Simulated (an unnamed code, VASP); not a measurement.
# NiO (rocksalt prototype) in two plane-wave programs, part 2 of 3

Wanted: the spread between two codes on one cell, functional and k mesh. The start cell is built, not measured: As first built, before any earlier steps moved the atoms or strained the cell (in the runner's words): rocksalt prototype, lattice guessed from radii. The cell is taken from a series of runs on this material, whose earlier steps may have relaxed, scaled, displaced or heated it; both programs get it as it stands.

VASP 6.6.1 and the unnamed code.

So far: The starting structure; the unnamed code: single point, LDA, DFT+U, pair 1.

**3. VASP: single point, LDA, DFT+U, pair 1**

Level of this step: LDA, DFT+U (Ni d 3.6 eV), spin-polarised from an antiferromagnetic start; plane waves and PAW (Ni, O) (VASP).

The same cell, functional (in two slightly different forms), mesh and smearing now go to VASP, with its own data sets.

Lines of VASP's logs that name or quote its potential files are left out.

Contents of INCAR:

```
SYSTEM = NiO
PREC = Accurate
ENCUT = 520
EDIFF = 1E-06
NELM = 200
ISMEAR = -1
SIGMA = 0.05
LREAL = .FALSE.
ALGO = Normal
GGA = PW92
NBANDS = 24
ISPIN = 2
MAGMOM = 1.52 -1.52 -0 0
LDAU = .TRUE.
LDAUTYPE = 2
LDAUL = 2 -1
LDAUU = 3.6 0
LDAUJ = 0 0
LDAUPRINT = 1
LASPH = .TRUE.
LMAXMIX = 4
LORBIT = 11
LWAVE = .FALSE.
LCHARG = .FALSE.
ISIF = 2
GGA_COMPAT = .FALSE.
KPAR = 2
```

Contents of POSCAR:

```
NiO
1.0
    0.0000000000     -2.1013440500     -2.1013440500
   -2.1013440500      0.0000000000     -2.1013440500
    2.1013440500      2.1013440500     -4.2026881000
Ni O
2 2
Direct
    0.5000000000      0.5000000000      0.5000000000
    0.0000000000      0.0000000000      0.0000000000
    0.7500000000      0.7500000000      0.7500000000
    0.2500000000      0.2500000000      0.2500000000
```

Contents of KPOINTS:

```
Automatic mesh
0
Gamma
11 11 11
0 0 0
```

The projector-augmented-wave data sets are Ni and O (LDA family, release 64).

The run is started by

```
$ mpirun -np 2 vasp_std
```

Numbers of over 12 decimals in the logs are rounded to 6 here.

The program printed:

```text
[banner, memory and clock lines left out]
running    2 mpi-ranks, on    1 nodes
 distrk:  each k-point on    1 cores,    2 groups
 distr:  one band on    1 cores,    1 groups

 POSCAR found type information on POSCAR NiO
 POSCAR found :  2 types and       4 ions
|                                                                             |
|               ----> ADVICE to this user running VASP <----                  |
|                                                                             |
|     You enforced a specific xc type in the INCAR file but a different       |
|     [... a line on the potential file left out ...]
|     I HOPE YOU KNOW WHAT YOU ARE DOING!                                     |
|                                                                             |

 LDA part: xc-table for (Slater(with rela. corr.)+PW92), standard interpolation
 POSCAR, INCAR and KPOINTS ok, starting setup
 FFT: planning ... GRIDC
 FFT: planning ... GRID_SOFT
 FFT: planning ... GRID
 WAVECAR not read
 entering main loop
       N       E                     dE             d eps       ncg     rms          rms(c)
DAV:   1     0.243639716435E+03    0.24364E+03   -0.15241E+04 14360   0.177E+03
DAV:   2    -0.247091199451E+01   -0.24611E+03   -0.22335E+03 15160   0.360E+02
DAV:   3    -0.257373171195E+02   -0.23266E+02   -0.22369E+02 16016   0.128E+02
DAV:   4    -0.261511908782E+02   -0.41387E+00   -0.41331E+00 16080   0.175E+01
DAV:   5    -0.261611763922E+02   -0.99855E-02   -0.99853E-02 16936   0.262E+00    0.206E+01
DAV:   6    -0.243201102785E+02    0.18411E+01   -0.20904E+01 19656   0.978E+01    0.216E+01
DAV:   7    -0.243088568634E+02    0.11253E-01   -0.42140E+00 17808   0.547E+01    0.986E+00
DAV:   8    -0.244864182386E+02   -0.17756E+00   -0.97093E-01 19304   0.931E+00    0.707E+00
DAV:   9    -0.244939467736E+02   -0.75285E-02   -0.47283E-02 18624   0.964E+00    0.104E+00
DAV:  10    -0.245044632418E+02   -0.10516E-01   -0.38044E-02 20912   0.261E+00    0.445E-01
DAV:  11    -0.245043121111E+02    0.15113E-03   -0.37429E-03 16304   0.186E+00    0.110E-01
DAV:  12    -0.245044916327E+02   -0.17952E-03   -0.99772E-04 17848   0.310E-01    0.603E-02
DAV:  13    -0.245045170742E+02   -0.25441E-04   -0.81564E-05 20984   0.153E-01    0.184E-02
DAV:  14    -0.245045194615E+02   -0.23874E-05   -0.18210E-05 15560   0.429E-02    0.985E-03
DAV:  15    -0.245045196154E+02   -0.15391E-06   -0.14169E-06  8144   0.207E-02
   1 F= -.24504520E+02 E0= -.24504520E+02  d E =-.944389E-10  mag=    -0.0000
```

Hardware: 2 MPI ranks of Intel Xeon Platinum 8375C at 2.90GHz (Ice Lake), shared host.

From OUTCAR (step 3):

```text
ion  position               nearest neighbor table
   1  0.500  0.500  0.500-   4 2.10   4 2.10   3 2.10   4 2.10   3 2.10   3 2.10   2 2.97   2 2.97
                             2 2.97   2 2.97   2 2.97   2 2.97
   2  0.000  0.000  0.000-   3 2.10   3 2.10   3 2.10   4 2.10   4 2.10   4 2.10   1 2.97   1 2.97
                             1 2.97   1 2.97   1 2.97   1 2.97
   3  0.750  0.750  0.750-   1 2.10   1 2.10   1 2.10   2 2.10   2 2.10   2 2.10
   4  0.250  0.250  0.250-   2 2.10   2 2.10   1 2.10   2 2.10   1 2.10   1 2.10

  LATTYP: Found a trigonal (rhomboedric) cell.
 ALAT       =     5.1472206965
 COS(alpha) =     0.8333333333

 Subroutine GETGRP returns: Found 12 space group operations
 (whereof 12 operations were pure point group operations)

The static configuration has the point symmetry D_3d.

 Found    146 irreducible k-points:

   k-points           NKPTS =    146   k-points in BZ     NKDIM =    146   number of bands    NBANDS=     24

   dimension x,y,z NGX =    24 NGY =   24 NGZ =   40
   dimension x,y,z NGXF=    48 NGYF=   48 NGZF=   80

   ENCUT  =  520.0 eV  38.22 Ry    6.18 a.u.   5.53  5.53  9.57*2*pi/ulx,y,z

   NELECT =      32.0000    total number of electrons

 k-points in reciprocal lattice and weights: Automatic mesh
   0.00000000  0.00000000  0.00000000       0.001
   0.09090909  0.00000000  0.00000000       0.005
   0.18181818  0.00000000  0.00000000       0.005
   0.27272727  0.00000000  0.00000000       0.005
   0.36363636  0.00000000  0.00000000       0.005
   0.45454545  0.00000000  0.00000000       0.005
   0.09090909  0.09090909  0.00000000       0.005
   0.18181818  0.09090909  0.00000000       0.009
   0.27272727  0.09090909  0.00000000       0.009
[...]
-0.0000 -0.0009  0.0000  0.0009  0.2282

spin component  2

  0.9736 -0.0000 -0.0001 -0.0000  0.0000
 -0.0000  0.9736 -0.0000  0.0000  0.0001
 -0.0001 -0.0000  1.0068 -0.0000  0.0000
 -0.0000  0.0000 -0.0000  0.9736 -0.0001
  0.0000  0.0001  0.0000 -0.0001  1.0068

 occupancies and eigenvectors

  o =  0.2282  v =  0.0000  0.0012 -0.0036 -0.0012  1.0000  0.0000  0.0000  0.0000  0.0000  0.0000      0.0000  0.0000  0.0000  0.0000  0.0000  0.0000  0.0000  0.0000  0.0000  0.0000
  o =  0.2282  v = -0.0014 -0.0007  1.0000 -0.0007  0.0036  0.0000  0.0000  0.0000  0.0000  0.0000      0.0000  0.0000  0.0000  0.0000  0.0000  0.0000  0.0000  0.0000  0.0000  0.0000
  o =  0.9700  v =  0.1478  0.7693  0.0003 -0.6215 -0.0017  0.0000  0.0000  0.0000  0.0000  0.0000      0.0000  0.0000  0.0000  0.0000  0.0000  0.0000  0.0000  0.0000  0.0000  0.0000
  o =  0.9700  v =  0.8030  0.2735  0.0017  0.5295  0.0003  0.0000  0.0000  0.0000  0.0000  0.0000      0.0000  0.0000  0.0000  0.0000  0.0000  0.0000  0.0000  0.0000  0.0000  0.0000
  o =  0.9701  v = -0.5774  0.5774 -0.0000  0.5774  0.0000  0.0000  0.0000  0.0000  0.0000  0.0000      0.0000  0.0000  0.0000  0.0000  0.0000  0.0000  0.0000  0.0000  0.0000  0.0000
  o =  0.9736  v =  0.0000  0.0000  0.0000  0.0000  0.0000  0.2466  0.7974  0.0011 -0.5508 -0.0033      0.0000  0.0000  0.0000  0.0000  0.0000  0.0000  0.0000  0.0000  0.0000  0.0000
  o =  0.9736  v =  0.0000  0.0000  0.0000  0.0000  0.0000  0.7784  0.1757  0.0033  0.6027  0.0011      0.0000  0.0000  0.0000  0.0000  0.0000  0.0000  0.0000  0.0000  0.0000  0.0000
  o =  0.9737  v =  0.0000  0.0000  0.0000  0.0000  0.0000  0.5774 -0.5774 -0.0000 -0.5774 -0.0000      0.0000  0.0000  0.0000  0.0000  0.0000  0.0000  0.0000  0.0000  0.0000  0.0000
  o =  1.0068  v =  0.0000  0.0000  0.0000  0.0000  0.0000 -0.0029 -0.0014  1.0000 -0.0014 -0.0000      0.0000  0.0000  0.0000  0.0000  0.0000  0.0000  0.0000  0.0000  0.0000  0.0000
  o =  1.0068  v =  0.0000  0.0000  0.0000  0.0000  0.0000  0.0000  0.0025  0.0000 -0.0025  1.0000      0.0000  0.0000  0.0000  0.0000  0.0000  0.0000  0.0000  0.0000  0.0000  0.0000

 average (electrostatic) potential at core
       1 -84.3247       2 -84.3247       3 -69.3759       4 -69.3759

 E-fermi :   6.9934

 spin component 1
 k-point     1 :       0.0000    0.0000    0.0000
  band No.  band energies     occupation
    ...
     12       4.7101      1.00000
     13       4.7166      1.00000
     14       5.0206      1.00000
     15       5.1411      1.00000
     16       5.1412      1.00000
     17       8.9481      0.00000
     18       8.9483      0.00000
     19       8.9484      0.00000
     20      12.8724      0.00000
     21      17.1925      0.00000
    ...

 k-point     2 :       0.0909    0.0000    0.0000
  band No.  band energies     occupation
    ...
     12       4.5808      1.00000
     13       4.8041      1.00000
     14       5.0208      1.00000
     15       5.2819      1.00000
     16       5.4476      1.00000
     17       8.7119      0.00000
     18       8.9134      0.00000
     19       9.5277      0.00000
     20      13.3736      0.00000
     21      17.0770      0.00000
    ...

 k-point     3 :       0.1818    0.0000    0.0000
  band No.  band energies     occupation
    ...
     12       4.3526      1.00000
     13       4.7903      1.00000
     14       5.1017      1.00000
     15       5.5004      1.00000
     16       5.5070      1.00000
     17       8.4111      0.00000
     18       8.8310      0.00000
     19      10.8090      0.00000
     20      14.5040      0.00000
     21      16.7685      0.00000
    ...

 k-point     4 :       0.2727    0.0000    0.0000
  band No.  band energies     occupation
    ...
     12       4.4784      1.00000
     13       4.6802      1.00000
     14       5.2013      1.00000
     15       5.2425      1.00000
     16       5.6384      1.00000
     17       8.4106      0.00000
     18       8.7445      0.00000
     19      12.2104      0.00000
     20      15.7133      0.00000
     21      16.3477      0.00000
    ...

 k-point     5 :       0.3636    0.0000    0.0000
  band No.  band energies     occupation
    ...
     12       4.5776      1.00000
     13       4.7416      1.00000
     14       4.9477      1.00000
     15       5.3095      1.00000
     16       5.6471      1.00000
     17       8.5588      0.00000
     18       8.6823      0.00000
     19      13.4278      0.00000
     20      15.7087      0.00000
     21      16.5127      0.00000
    ...

 k-point     6 :       0.4545    0.0000    0.0000
  band No.  band energies     occupation
    ...
     12       4.4664      1.00000
     13       4.9627      1.00000
     14       5.0607      1.00000
     15       5.2579      1.00000
     16       5.5687      1.00000
     17       8.6515      0.00000
     18       8.6627      0.00000
     19      14.3460      0.00000
     20      15.0792      0.00000
     21      16.6951      0.00000
    ...

  Total       -4.7370356     -4.7370356     -4.7370356     -0.0332960      0.0332960      0.0332960
  in kB     -204.4870199   -204.4870199   -204.4870199     -1.4373120      1.4373120      1.4373120
  external PRESSURE =    -204.4870199 kB  Pullay stress =       0.0000000 kB

  energy-cutoff  :      520.00
  volume of cell :       37.12
      direct lattice vectors                 reciprocal lattice vectors
     0.000000000 -2.101344050 -2.101344050     0.118971474 -0.356914423 -0.118971474
    -2.101344050  0.000000000 -2.101344050    -0.356914423  0.118971474 -0.118971474
     2.101344050  2.101344050 -4.202688100     0.118971474  0.118971474 -0.118971474

 POSITION                                       TOTAL-FORCE (eV/Angst)
 -----------------------------------------------------------------------------------
      0.00000      0.00000     -4.20269        -0.000000     -0.000000     -0.000000
      0.00000      0.00000      0.00000         0.000000      0.000000      0.000000
      0.00000      0.00000     -6.30403        -0.000000     -0.000000      0.000000
      0.00000      0.00000     -2.10134        -0.000000     -0.000000     -0.000000
 -----------------------------------------------------------------------------------
    total drift:                               -0.000000     -0.000000      0.000000

  FREE ENERGIE OF THE ION-ELECTRON SYSTEM (eV)
  ---------------------------------------------------
  free  energy   TOTEN  =       -24.5045196154 eV

  energy  without entropy=      -24.5045196153  energy(sigma->0) =      -24.50451962

 total charge
# of ion       s       p       d       tot
------------------------------------------
    1        0.334   0.403   8.275   9.012
    2        0.334   0.403   8.275   9.012
    3        1.542   3.403   0.000   4.945
    4        1.542   3.403   0.000   4.945
--------------------------------------------------
tot          3.753   7.612  16.550  27.915

 magnetization (x)
# of ion       s       p       d       tot
------------------------------------------
    1       -0.007  -0.010   1.568   1.552
    2        0.007   0.010  -1.568  -1.552
    3        0.000   0.000   0.000   0.000
    4        0.000   0.000   0.000   0.000
--------------------------------------------------
tot          0.000   0.000  -0.000  -0.000

[... 1 further part left out ...]
```

The magnetic state follows from one typed start and may not be the lowest.

**4. Comparison**

Known differences besides the potentials themselves: VASP starts from the moments at which the unnamed code ended; U acts on the PAW sphere in VASP and on atomic orbitals in the unnamed code, so only states and trends compare; the data sets hold 48 valence electrons in the unnamed code (on its default PAW (the set named soft_2) files) and 32 in VASP; the cutoff is 420 eV in the unnamed code and 520 eV in VASP; VASP's log shows a relativistic correction to its local exchange, the unnamed code's none; site moments are counted in spheres of each program's own size. Total energies have different zeros and are not compared.

Compared:

```csv
quantity,unnamed code,VASP,difference
gap on the k mesh (eV),1.983,2.090,-0.106
moment on Ni1 (μB),1.52,1.55,-0.04
moment on Ni2 (μB),-1.52,-1.55,+0.04
```

A gap on the mesh is an upper bound, since the band edges may lie between its points.

**5. Further runs**

Further runs change the set-up of one program: the unnamed code's method, potentials or start, or VASP's data sets, cutoff or form of LDA. The table gives the unnamed code less VASP for each quantity, since a change that brings one quantity closer may part another. Site moments also change with the sphere that a data set brings.

```csv
run,gap on the k mesh (eV),moment on Ni1 (μB),moment on Ni2 (μB)
as above,-0.11,-0.035,0.035
VASP with the data sets Ni_sv_GW and O,-0.25,-0.063,0.063
```

**6. The unnamed code: single point, LDA, DFT+U, pair 2**

A single point takes one fixed geometry, so differences don't come from the geometry; what else differs is listed under the comparison.

The cell is taken from a series of runs on this material, whose earlier steps may have relaxed, scaled, displaced or heated it; both programs get it as it stands.

Contents of input.yaml:

```yaml
crystal:
  lattice:
    - [0.0, -2.10134405, -2.10134405]
    - [-2.10134405, 0.0, -2.10134405]
    - [2.10134405, 2.10134405, -4.2026881]
  atoms:
    - { symbol: Ni, position: [0.5, 0.5, 0.5], spin: 2.0 }
    - { symbol: Ni, position: [0.0, 0.0, 0.0], spin: 2.0 }
    - { symbol: O, position: [0.75, 0.75, 0.75] }
    - { symbol: O, position: [0.25, 0.25, 0.25] }
magnetization:
  spin_polarized: true
kpoints:
  mp_grid: { grid: [11, 11, 11] }
hamiltonian:
  xc: lda
  hubbard:
    sites:
      - { species: Ni, l: d, u_eff: 7.2 }
      - { site: 0, l: d, u_eff: 7.2, starting_ns: [{ spin: up, occupation_matrix: ni1_major }, { spin: down, occupation_matrix: ni1_minor }] }
      - { site: 1, l: d, u_eff: 7.2, starting_ns: [{ spin: up, occupation_matrix: ni1_major }, { spin: down, occupation_matrix: ni1_minor }] }
    projectors: ortho-atomic
    occupation_matrices:
      ni1_major:
        matrix:
          - [0.998, 0.0, 0.0, 0.0, 0.0]
          - [0.0, 0.999, 0.0, 0.0, 0.0]
          - [0.0, 0.0, 0.999, 0.0, 0.0]
          - [0.0, 0.0, 0.0, 0.998, 0.0]
          - [0.0, 0.0, 0.0, 0.0, 0.999]
      ni1_minor:
        matrix:
          - [0.15, 0.0, 0.0, 0.0, 0.0]
          - [0.0, 0.997, 0.0, 0.0, 0.0]
          - [0.0, 0.0, 0.997, 0.0, 0.0]
          - [0.0, 0.0, 0.0, 0.15, 0.0]
          - [0.0, 0.0, 0.0, 0.0, 0.997]
scf:
  occupations: { method: fermi_dirac, width: 0.05 }
output:
  eigenvalues: true
```

The run is started by

```
$ dft run input.yaml --threads 4 --pin off --max-ram 8192MiB --backend cpu --events-out ev --progress --plain --runs-dir out
```

The program printed:

```text
[...]
Crystal: 4 atoms, lattice volume = 37.115 Å³
Basis set: ecut = 420 eV, 707 PW (Γ)
Bands: 32, of which v1, the nominal top of the filled ones, is band 24 counted from 1 (23 counted from 0)
Symmetry: 24 space group operations
[...]
k-points: 146 of 1331
[...]
Starting moments: Σ|m| = 4 μB on 2 of 4 sites
[...]
k-point 1 ↑: bands = [... 20 lower, 9.2456, 11.0705, 11.2613, 11.2613, 12.8998, 12.8998, 15.2634, 19.0411, ... 4 higher]
  k-point 2 ↑: bands = [... 20 lower, 9.2313, 10.7033, 11.3800, 11.3800, 12.8089, 12.8089, 15.7166, 18.9913, ... 4 higher]
  k-point 145 ↓: bands = [... 20 lower, 10.2678, 10.3097, 15.6902, 15.9730, 16.2143, 16.5337, 21.6897, 21.9609, ... 4 higher]
Occupation matrices written to <dir>
[key lines of the parts left out:]
SCF converged after 14 iterations
Magnetization: 4.0000 μB (26.0000 up, 22.0000 down)
Free energy (F): -12651.050193 eV
Fermi energy:    13.913020 eV
```

It took 13 s on 4 threads of Arm Neoverse V1, shared host; peak memory 0.54 GiB.

**7. VASP: single point, LDA, DFT+U, pair 2**

The same cell, functional (in two slightly different forms), mesh and smearing now go to VASP, with its own data sets.

INCAR: that of step 3 with these lines changed.

```diff
@@ -10,5 +10,5 @@
 GGA = PW92
-NBANDS = 24
+NBANDS = 27
 ISPIN = 2
-MAGMOM = 1.52 -1.52 -0 0
+MAGMOM = 1.71 1.71 0.21 0.21
 LDAU = .TRUE.
@@ -16,3 +16,3 @@
 LDAUL = 2 -1
-LDAUU = 3.6 0
+LDAUU = 7.2 0
 LDAUJ = 0 0
```

POSCAR is that of step 3.

KPOINTS is that of step 3.

The run is started by

```
$ mpirun -np 2 vasp_std
```

The program printed:

```text
[banner, memory and clock lines left out]
running    2 mpi-ranks, on    1 nodes
[...]
[... a notice as in an earlier step ...]

 LDA part: xc-table for (Slater(with rela. corr.)+PW92), standard interpolation
 POSCAR, INCAR and KPOINTS ok, starting setup
[...]
entering main loop
       N       E                     dE             d eps       ncg     rms          rms(c)
DAV:   1     0.254315162960E+03    0.25432E+03   -0.14940E+04 16411   0.156E+03
DAV:   2     0.587794619501E+01   -0.24844E+03   -0.22350E+03 16146   0.340E+02
DAV:   3    -0.210190871654E+02   -0.26897E+02   -0.25992E+02 17394   0.123E+02
DAV:   4    -0.215630048926E+02   -0.54392E+00   -0.54213E+00 16865   0.179E+01
[...]
DAV:  14    -0.229419636846E+02   -0.25911E-04   -0.79662E-05 20842   0.829E-02    0.163E-02
DAV:  15    -0.229419648645E+02   -0.11799E-05   -0.76181E-06 16242   0.219E-02    0.634E-03
DAV:  16    -0.229419648236E+02    0.40847E-07   -0.68590E-07  8949   0.161E-02
   1 F= -.22941965E+02 E0= -.22941965E+02  d E =-.916505E-10  mag=     4.0000
```

Hardware: 2 MPI ranks of Intel Xeon Platinum 8375C at 2.90GHz (Ice Lake), shared host.

Parts of OUTCAR (step 7):

```text
  Total       -4.7886742     -4.7886742     -4.7886742     -0.0004936      0.0004936      0.0004936
  in kB     -206.7161426   -206.7161426   -206.7161426     -0.0213074      0.0213074      0.0213074
  external PRESSURE =    -206.7161426 kB  Pullay stress =       0.0000000 kB

 POSITION                                       TOTAL-FORCE (eV/Angst)
 -----------------------------------------------------------------------------------
      0.00000      0.00000     -4.20269        -0.000000      0.000000     -0.000000
      0.00000      0.00000      0.00000         0.000000     -0.000000      0.000000
      0.00000      0.00000     -6.30403         0.000000      0.000000      0.000000
      0.00000      0.00000     -2.10134        -0.000000     -0.000000     -0.000000
 -----------------------------------------------------------------------------------
    total drift:                               -0.000000     -0.000000      0.000000

  FREE ENERGIE OF THE ION-ELECTRON SYSTEM (eV)
  ---------------------------------------------------
  free  energy   TOTEN  =       -22.9419648236 eV

  energy  without entropy=      -22.9419648235  energy(sigma->0) =      -22.94196482

 magnetization (x)
# of ion       s       p       d       tot
------------------------------------------
    1        0.010   0.013   1.796   1.819
    2        0.010   0.013   1.796   1.819
    3        0.017   0.159   0.000   0.176
    4        0.017   0.159   0.000   0.176
--------------------------------------------------
tot          0.053   0.345   3.592   3.989

[... 1 part as in an earlier step ...]

[... 2 further parts left out ...]
[key lines of the parts left out:]
E-fermi :   7.0665
```

The run ends at a pressure of -20.67 GPa.

**8. Side by side**

What differs besides the data sets and the points named for the pairs above, as far as they apply: the data sets hold 48 valence electrons in the unnamed code (on its default PAW (the set named soft_2) files) and 32 in VASP. Total energies have different zeros and are not compared.

Both answers:

```csv
quantity,unnamed code,VASP,difference
gap on the k mesh (eV),1.904,2.397,-0.493
total moment (μB),4.00,4.00,0.00
moment on Ni1 (μB),1.71,1.82,-0.11
moment on Ni2 (μB),1.71,1.82,-0.11
moment on O3 (μB),0.21,0.18,+0.04
moment on O4 (μB),0.21,0.18,+0.04
```

A gap on the mesh is an upper bound, since the band edges may lie between its points.

[end of part 2 of 3]

[Lines on the potential files, build, host, timing and source positions are cut from VASP's logs without a mark.]

[Logs are printed without paths, hosts, clocks, repeated set-up lines and the standing remarks that a program may print on its own settings, such as how far it seeks lower states.]

[Hosts, paths, dates, database ids (printed as entryN), source tags and the programs' standing remarks are cut or masked in the printed files.]

[VASP runs that did not converge can be left out without a line of their own.]
